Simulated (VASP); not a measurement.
Consider the following.

```
CELL_PARAMETERS angstrom
      5.92404     0.00000     0.00000
     -2.96202     5.13037     0.00000
      0.00000     0.00000    24.42367
ATOMIC_POSITIONS crystal
  Na 0.66667 0.33333 0.32671
  Na 0.33333 0.66667 0.37622
  Na 0.00000 0.00000 0.42573
  Na 0.66667 0.33333 0.47524
  Na 0.33333 0.66667 0.52475
  Na 0.00000 0.00000 0.57427
  Na 0.66667 0.33333 0.62378
  Na 0.33333 0.66667 0.67329
```

These are PBE GGA, VASP's PBE PAW potentials (set 64) (plane waves; VASP 6.6.1) values and carry that method's errors. Run with PREC = Normal, EDIFF = 1E-5, 400 eV cut-off, 6×6×1 Γ-centred mesh, first-order Methfessel-Paxton smearing of 0.10 eV, potentials Na_pv.

**Question.** The ions are relaxed. Predict the relaxed structure.

**Answer.** 
```
CELL_PARAMETERS angstrom
      5.92404     0.00000     0.00000
     -2.96202     5.13037     0.00000
      0.00000     0.00000    24.42367
ATOMIC_POSITIONS crystal
  Na 0.66667 0.33333 0.33361
  Na 0.33333 0.66667 0.38324
  Na 0.00000 0.00000 0.42063
  Na 0.66667 0.33333 0.47385
  Na 0.33333 0.66667 0.52615
  Na 0.00000 0.00000 0.57937
  Na 0.66667 0.33333 0.61676
  Na 0.33333 0.66667 0.66639
```

**Question.** How much energy does the relaxation gain?

**Answer.** The energy (σ→0) changes by -5.0 meV/atom, in 17 ionic steps.

| step | E(σ→0) (eV) | max force (eV/Å) | pressure (GPa) | volume (Å³) |
|---|---|---|---|---|
| 1 | -9.4834 | 0.107 | -0.17 | 742.30 |
| 2 | -9.4856 | 0.097 | -0.17 | 742.30 |
| 3 | -9.4915 | 0.079 | -0.14 | 742.30 |
| 4 | -9.5001 | 0.074 | -0.18 | 742.30 |
| 5 | -9.5108 | 0.062 | -0.16 | 742.30 |
| 6 | -9.4960 | 0.124 | -0.12 | 742.30 |
| 7 | -9.5114 | 0.065 | -0.13 | 742.30 |
| 8 | -9.5147 | 0.044 | -0.13 | 742.30 |
| 9 | -9.5167 | 0.033 | -0.12 | 742.30 |
| 10 | -9.5197 | 0.039 | -0.10 | 742.30 |
| 11 | -9.5170 | 0.046 | -0.07 | 742.30 |
| 12 | -9.5211 | 0.041 | -0.09 | 742.30 |
| 13 | -9.5210 | 0.045 | -0.05 | 742.30 |
| 14 | -9.5212 | 0.041 | -0.06 | 742.30 |
| 15 | -9.5212 | 0.044 | -0.08 | 742.30 |
| 16 | -9.5212 | 0.041 | -0.08 | 742.30 |
| 17 | -9.5231 | 0.017 | -0.10 | 742.30 |

The cell is a thin slab with vacuum, built from Na (bcc): (111) face.
